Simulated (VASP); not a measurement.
All values below come from LDA (Ceperley-Alder, Perdew-Zunger), VASP's LDA PAW potentials (set 64) (plane waves; VASP).

The input files of a VASP run:

File POSCAR:
```
PdS
1
    6.3509686190     0.0000000016     0.0000000000
   -0.0000000016     6.3509686190     0.0000000000
    0.0000000000     0.0000000000     6.5242722746
Pd S
8 8
Direct
  0.0000000000   0.5000000000   0.0000000000
  0.5000000000   0.0000000000   0.5000000000
  0.0000000000   0.0000000000   0.2500000000
  0.0000000000   0.0000000000   0.7500000000
  0.4712612785   0.2582104223   0.0000000000
  0.5287387215   0.7417895777   0.0000000000
  0.7417895777   0.4712612785   0.5000000000
  0.2582104223   0.5287387215   0.5000000000
  0.1945071348   0.3066958767   0.2281500140
  0.8054928652   0.6933041233   0.2281500140
  0.6933041233   0.1945071348   0.7281500140
  0.3066958767   0.8054928652   0.7281500140
  0.8054928652   0.6933041233   0.7718499860
  0.1945071348   0.3066958767   0.7718499860
  0.3066958767   0.8054928652   0.2718499860
  0.6933041233   0.1945071348   0.2718499860
```

**KPOINTS**
```
k-points along high-symmetry lines
10
Line-mode
Reciprocal
  0.000000   0.000000   0.000000 ! GAMMA
  0.000000   0.500000   0.000000 ! X

  0.000000   0.500000   0.000000 ! X
  0.500000   0.500000   0.000000 ! M

  0.500000   0.500000   0.000000 ! M
  0.000000   0.000000   0.000000 ! GAMMA

  0.000000   0.000000   0.000000 ! GAMMA
  0.000000   0.000000   0.500000 ! Z

  0.000000   0.000000   0.500000 ! Z
  0.000000   0.500000   0.500000 ! R

  0.000000   0.500000   0.500000 ! R
  0.500000   0.500000   0.500000 ! A

  0.500000   0.500000   0.500000 ! A
  0.000000   0.000000   0.500000 ! Z

  0.000000   0.500000   0.000000 ! X
  0.000000   0.500000   0.500000 ! R

  0.500000   0.500000   0.000000 ! M
  0.500000   0.500000   0.500000 ! A
```

INCAR:
```
# general
SYSTEM  = PdS
PREC    = Accurate
ENCUT   = 400
LREAL   = Auto
LASPH   = .TRUE.
ICHARG  = 11

# electronic loop
EDIFF   = 1E-7
NELM    = 100
ALGO    = Normal
LMAXMIX = 4

# smearing
ISMEAR  = 0
SIGMA   = 0.05

# output
LWAVE   = .FALSE.
LCHARG  = .FALSE.
LORBIT  = 11
```

POTCAR, in this order: Pd S (LDA.64 set). Program: vasp_std. Read from the step before: CHGCAR.

Output of the run:

File OSZICAR:
```
       N       E                     dE             d eps       ncg     rms          rms(c)
DAV:   1     0.726239928955E+03    0.72624E+03   -0.53960E+04 13680   0.128E+03
DAV:   2    -0.461649274945E+02   -0.77240E+03   -0.73813E+03 15080   0.304E+02
DAV:   3    -0.952208489273E+02   -0.49056E+02   -0.47287E+02 15688   0.731E+01
DAV:   4    -0.964225129570E+02   -0.12017E+01   -0.11939E+01 15056   0.125E+01
DAV:   5    -0.964547095819E+02   -0.32197E-01   -0.32179E-01 15448   0.193E+00
DAV:   6    -0.964559363673E+02   -0.12268E-02   -0.12266E-02 15680   0.379E-01
DAV:   7    -0.964559863444E+02   -0.49977E-04   -0.49975E-04 15932   0.739E-02
DAV:   8    -0.964559885292E+02   -0.21848E-05   -0.21845E-05 15568   0.152E-02
DAV:   9    -0.964559886427E+02   -0.11347E-06   -0.11376E-06 12948   0.323E-03
DAV:  10    -0.964559886496E+02   -0.69158E-08   -0.60657E-08  9344   0.822E-04
   1 F= -.96455989E+02 E0= -.96454057E+02  d E =-.386363E-02
```

**OUTCAR**
```
 val. band max:        7.3038546131   @ k =   0.0000   0.0000   0.5000

 cond. band min:       7.3320122452   @ k =   0.0000   0.0000   0.0000



 k-point     1 :       0.0000    0.0000    0.0000
  band No.  band energies     occupation
      1      -7.3522      2.00000
      2      -5.9774      2.00000
      3      -5.9539      2.00000
      4      -5.9539      2.00000
      5      -5.8201      2.00000
      6      -5.4258      2.00000
      7      -5.4258      2.00000
      8      -5.2145      2.00000
      9       0.2291      2.00000
     10       0.5140      2.00000
     11       0.5401      2.00000
     12       1.4766      2.00000
     13       1.4766      2.00000
     14       1.5145      2.00000
     15       1.6293      2.00000
     16       1.6948      2.00000
     17       1.6948      2.00000
     18       1.7652      2.00000
     19       1.8520      2.00000
     20       1.8554      2.00000
     21       1.8554      2.00000
     22       1.8744      2.00000
     23       2.3425      2.00000
     24       2.7597      2.00000
     25       2.7597      2.00000
     26       2.9041      2.00000
     27       4.0102      2.00000
     28       4.0466      2.00000
     29       4.0466      2.00000
     30       4.2455      2.00000
     31       4.2853      2.00000
     32       4.3402      2.00000
     33       4.3843      2.00000
     34       4.3858      2.00000
     35       4.3858      2.00000
     36       4.6026      2.00000
     37       4.6754      2.00000
     38       4.7685      2.00000
     39       4.7685      2.00000
     40       4.8481      2.00000
     41       5.1070      2.00000
     42       5.1158      2.00000
     43       5.1158      2.00000
     44       5.1814      2.00000
     45       5.2255      2.00000
     46       5.2772      2.00000
     47       5.3399      2.00000
     48       5.3399      2.00000
     49       5.5304      2.00000
     50       5.9445      2.00000
     51       5.9822      2.00000
     52       5.9822      2.00000
...
```

The density is held fixed in this step, so its total energy and stress have no physical meaning.

The compound is PdS in the sg84 structure. It was relaxed first.
